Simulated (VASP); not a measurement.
These are PBEsol GGA, VASP's PBE PAW potentials (set 64) (plane waves; VASP) values and carry that method's errors.

The input files of a VASP run:

### POSCAR
```
HgF
1
   -1.8266512226     1.8266512226     5.4939510245
    1.8266512226    -1.8266512226     5.4939510245
    1.8266512226     1.8266512226    -5.4939510245
Hg F
2 2
Direct
  0.8843913974   0.8843913974   0.0000000000
  0.1156086026   0.1156086026   0.0000000000
  0.6882482937   0.6882482937   0.0000000000
  0.3117517063   0.3117517063   0.0000000000
```

INCAR:
```
SYSTEM = HgF
PREC = Accurate; ENCUT = 520; LREAL = .FALSE.
LASPH = .TRUE.
EDIFF = 1E-6; NELM = 100; ALGO = Normal
LMAXMIX = 6
ISMEAR = 0; SIGMA = 0.05
GGA = PS
IBRION = 2; NSW = 60; ISIF = 3
EDIFFG = -0.02
LWAVE = .FALSE.; LCHARG = .FALSE.
```

File KPOINTS:
```
K-points
0
gamma
8 8 8
```

POTCAR, in this order: Hg F (PBE.64 set). Program: vasp_std.

The resulting files:

### OSZICAR
```
       N       E                     dE             d eps       ncg     rms          rms(c)
DAV:   1     0.320136849280E+03    0.32014E+03   -0.20562E+04  2714   0.160E+03
DAV:   2     0.575749486287E+01   -0.31438E+03   -0.30564E+03  2973   0.405E+02
DAV:   3    -0.115936984936E+02   -0.17351E+02   -0.17278E+02  3078   0.102E+02
DAV:   4    -0.117228701068E+02   -0.12917E+00   -0.12913E+00  2966   0.901E+00
DAV:   5    -0.117235626451E+02   -0.69254E-03   -0.69250E-03  3148   0.614E-01    0.114E+01
DAV:   6    -0.974943889364E+01    0.19741E+01   -0.74219E+00  4053   0.375E+01    0.804E+00
DAV:   7    -0.975207609320E+01   -0.26372E-02   -0.10295E+00  2714   0.906E+00    0.532E+00
DAV:   8    -0.973181196397E+01    0.20264E-01   -0.39998E-01  2742   0.582E+00    0.124E+00
DAV:   9    -0.970393531290E+01    0.27877E-01   -0.12602E-01  3585   0.461E+00    0.199E-01
DAV:  10    -0.970518458888E+01   -0.12493E-02   -0.14322E-02  2735   0.103E+00    0.112E-01
DAV:  11    -0.970518825003E+01   -0.36612E-05   -0.42694E-04  3110   0.199E-01    0.450E-02
DAV:  12    -0.970522861030E+01   -0.40360E-04   -0.61568E-05  2805   0.816E-02    0.100E-02
DAV:  13    -0.970522983985E+01   -0.12295E-05   -0.97872E-06  3628   0.483E-02    0.601E-03
DAV:  14    -0.970522936716E+01    0.47268E-06   -0.22178E-06  2182   0.189E-02
   1 F= -.97052294E+01 E0= -.97052294E+01  d E =-.970523E+01
       N       E                     dE             d eps       ncg     rms          rms(c)
DAV:   1    -0.970579083013E+01   -0.56099E-03   -0.81381E-02  2714   0.233E+00    0.188E-01
DAV:   2    -0.970543502683E+01    0.35580E-03   -0.31259E-03  2819   0.460E-01    0.476E-02
DAV:   3    -0.970539573988E+01    0.39287E-04   -0.11879E-04  3308   0.161E-01    0.365E-02
DAV:   4    -0.970539254443E+01    0.31954E-05   -0.20113E-05  2889   0.369E-02    0.256E-02
DAV:   5    -0.970539265275E+01   -0.10831E-06   -0.50803E-06  3023   0.226E-02
   2 F= -.97053927E+01 E0= -.97053927E+01  d E =-.163286E-03
       N       E                     dE             d eps       ncg     rms          rms(c)
DAV:   1    -0.970555301847E+01   -0.16047E-03   -0.25522E-02  2714   0.130E+00    0.104E-01
DAV:   2    -0.970543977964E+01    0.11324E-03   -0.95174E-04  2819   0.254E-01    0.261E-02
DAV:   3    -0.970542765439E+01    0.12125E-04   -0.36464E-05  3260   0.886E-02    0.208E-02
DAV:   4    -0.970542686336E+01    0.79103E-06   -0.61969E-06  2791   0.204E-02
   3 F= -.97054269E+01 E0= -.97054269E+01  d E =-.197496E-03
       N       E                     dE             d eps       ncg     rms          rms(c)
DAV:   1    -0.970601616706E+01   -0.58851E-03   -0.48788E-02  2714   0.196E+00    0.189E-01
DAV:   2    -0.970557750315E+01    0.43866E-03   -0.28037E-03  2805   0.450E-01    0.426E-02
DAV:   3    -0.970554156606E+01    0.35937E-04   -0.10344E-04  3265   0.160E-01    0.432E-02
DAV:   4    -0.970553913049E+01    0.24356E-05   -0.16348E-05  2819   0.351E-02    0.309E-02
DAV:   5    -0.970553930593E+01   -0.17544E-06   -0.38960E-06  2760   0.184E-02
   4 F= -.97055393E+01 E0= -.97055393E+01  d E =-.112443E-03
       N       E                     dE             d eps       ncg     rms          rms(c)
DAV:   1    -0.970659734103E+01   -0.10582E-02   -0.10176E-01  2714   0.282E+00    0.274E-01
DAV:   2    -0.970567722147E+01    0.92012E-03   -0.58608E-03  2770   0.650E-01    0.607E-02
DAV:   3    -0.970560334687E+01    0.73875E-04   -0.21837E-04  3253   0.232E-01    0.612E-02
DAV:   4    -0.970559792056E+01    0.54263E-05   -0.33484E-05  2812   0.506E-02    0.441E-02
DAV:   5    -0.970559737434E+01    0.54623E-06   -0.81666E-06  2791   0.269E-02
   5 F= -.97055974E+01 E0= -.97055974E+01  d E =-.170511E-03
```

**OUTCAR**
```
------------------------ aborting loop because EDIFF is reached ----------------------------------------
  FORCE on cell =-STRESS in cart. coord.  units (eV):
  Direction    XX          YY          ZZ          XY          YZ          ZX
  --------------------------------------------------------------------------------------
  Total        0.0223513      0.0223513      0.0140117      0.0000000      0.0000000      0.0000000
  in kB        0.4904231      0.4904231      0.3074378      0.0000000      0.0000000      0.0000000
  external PRESSURE =       0.4294280 kB  Pullay stress =       0.0000000 kB
  volume of cell :       73.02
      direct lattice vectors                 reciprocal lattice vectors
    -1.823534458  1.823534458  5.489780016     0.000000000  0.274192790  0.091078331
     1.823534458 -1.823534458  5.489780016     0.274192790  0.000000000  0.091078331
     1.823534458  1.823534458 -5.489780016     0.274192790  0.274192790  0.000000000
 POSITION                                       TOTAL-FORCE (eV/Angst)
 -----------------------------------------------------------------------------------
      0.00000      0.00000      9.70898         0.000000      0.000000     -0.013310
      0.00000      0.00000      1.27058         0.000000      0.000000      0.013310
      0.00000      0.00000      7.55021        -0.000000     -0.000000     -0.008883
      0.00000      0.00000      3.42935        -0.000000     -0.000000      0.008883
 -----------------------------------------------------------------------------------
    total drift:                                0.000000     -0.000000     -0.000000
  FREE ENERGIE OF THE ION-ELECTRON SYSTEM (eV)
  ---------------------------------------------------
  free  energy   TOTEN  =        -9.7055973743 eV

  energy  without entropy=       -9.7055973743  energy(sigma->0) =       -9.70559737

 reached required accuracy - stopping structural energy minimisation
```
(Selected blocks of OUTCAR.)

**CONTCAR**
```
HgF
   1.00000000000000
    -1.8235344579187425    1.8235344579187425    5.4897800156237180
     1.8235344579187425   -1.8235344579187425    5.4897800156237180
     1.8235344579187425    1.8235344579187425   -5.4897800156237180
  Hg              F
     2     2
Direct
     0.8842775199537802    0.8842775199537802    0.0000000000000000
     0.1157224800462198    0.1157224800462198    0.0000000000000000
     0.6876601508366389    0.6876601508366389    0.0000000000000000
     0.3123398491633612    0.3123398491633612    0.0000000000000000
```

The structure comes from a computed database's HgF entry (I4/mmm); how it stands against other phases isn't given here. This run relaxes it. Symmetry was kept, so distortions that lower it aren't found. The start is the result of an earlier pass.
